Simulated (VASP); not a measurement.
Calculation: PBE GGA, VASP's PBE PAW potentials (set 64) (plane waves; VASP).

Input for VASP

### POSCAR
```
Mg27Se26
1
    0.0000000000     8.9883025905     8.9883025905
    8.9883025905     0.0000000000     8.9883025905
    8.9883025905     8.9883025905     0.0000000000
Mg Se
27 26
Direct
  0.0000000000   0.0000000000   0.0000000000
  0.0000000000   0.0000000000   0.3333330000
  0.0000000000   0.0000000000   0.6666670000
  0.0000000000   0.3333330000   0.0000000000
  0.0000000000   0.3333330000   0.3333330000
  0.0000000000   0.3333330000   0.6666670000
  0.0000000000   0.6666670000   0.0000000000
  0.0000000000   0.6666670000   0.3333330000
  0.0000000000   0.6666670000   0.6666670000
  0.3333330000   0.0000000000   0.0000000000
  0.3333330000   0.0000000000   0.3333330000
  0.3333330000   0.0000000000   0.6666670000
  0.3333330000   0.3333330000   0.0000000000
  0.3367100000   0.3297060000   0.3320320000
  0.3316590000   0.3372680000   0.6651000000
  0.3333330000   0.6666670000   0.0000000000
  0.3343310000   0.6654480000   0.3364700000
  0.3333330000   0.6666670000   0.6666670000
  0.6666670000   0.0000000000   0.0000000000
  0.6666670000   0.0000000000   0.3333330000
  0.6666670000   0.0000000000   0.6666670000
  0.6666670000   0.3333330000   0.0000000000
  0.6676820000   0.3333530000   0.3317120000
  0.6666670000   0.3333330000   0.6666670000
  0.6666670000   0.6666670000   0.0000000000
  0.6666670000   0.6666670000   0.3333330000
  0.6666670000   0.6666670000   0.6666670000
  0.0833330000   0.0833330000   0.0833330000
  0.0833330000   0.0833330000   0.4166670000
  0.0833330000   0.0833330000   0.7500000000
  0.0833330000   0.4166670000   0.0833330000
  0.0833330000   0.4166670000   0.4166670000
  0.0833330000   0.4166670000   0.7500000000
  0.0833330000   0.7500000000   0.0833330000
  0.0833330000   0.7500000000   0.4166670000
  0.0833330000   0.7500000000   0.7500000000
  0.4166670000   0.0833330000   0.0833330000
  0.4166670000   0.0833330000   0.4166670000
  0.4166670000   0.0833330000   0.7500000000
  0.4166670000   0.4166670000   0.0833330000
  0.4166670000   0.4166670000   0.7500000000
  0.4166670000   0.7500000000   0.0833330000
  0.4166670000   0.7500000000   0.4166670000
  0.4166670000   0.7500000000   0.7500000000
  0.7500000000   0.0833330000   0.0833330000
  0.7500000000   0.0833330000   0.4166670000
  0.7500000000   0.0833330000   0.7500000000
  0.7500000000   0.4166670000   0.0833330000
  0.7500000000   0.4166670000   0.4166670000
  0.7500000000   0.4166670000   0.7500000000
  0.7500000000   0.7500000000   0.0833330000
  0.7500000000   0.7500000000   0.4166670000
  0.7500000000   0.7500000000   0.7500000000
```

KPOINTS:
```
K-points
0
Gamma
1 1 1
```

### INCAR
```
ISMEAR = 0
LREAL = Auto   # projection in real space or not
NELMIN = 4
LWAVE = .FALSE.
NUPDOWN = 1
GGA = PE
LCHARG = .FALSE.
NELM = 100
LMAXMIX = 4   # l cut-off of mixed one-centre charges
EDIFF = 1E-5   # SCF stop (eV)
NELECT = 211.0
IBRION = 2   # conjugate gradients
ALGO = Fast   # Davidson, then RMM-DIIS
LASPH = .TRUE.   # aspherical one-centre terms
EDIFFG = -0.03   # ionic stop
SIGMA = 0.05   # width (eV)
ISYM = 0
NSW = 60
ISIF = 2
ENCUT = 400
ISPIN = 2   # spin-polarised
LORBIT = 10
SYSTEM = Mg27Se26
PREC = Normal
```

POTCAR, in this order: Mg Se (PBE.64 set). Program: vasp_gam. The INCAR's line for the spin-polarised start is left out here.

Question: What will the output report for the largest plane-wave count and FFT grid (NGX, NGY, NGZ)?

Answer: 
```yaml
largest_plane_wave_count: 13235
FFT grid (NGX, NGY, NGZ): 64 × 64 × 64
```

The cell is a supercell with a defect, built from a database entry that may be metastable or hypothetical: vac_Se, charge -1.
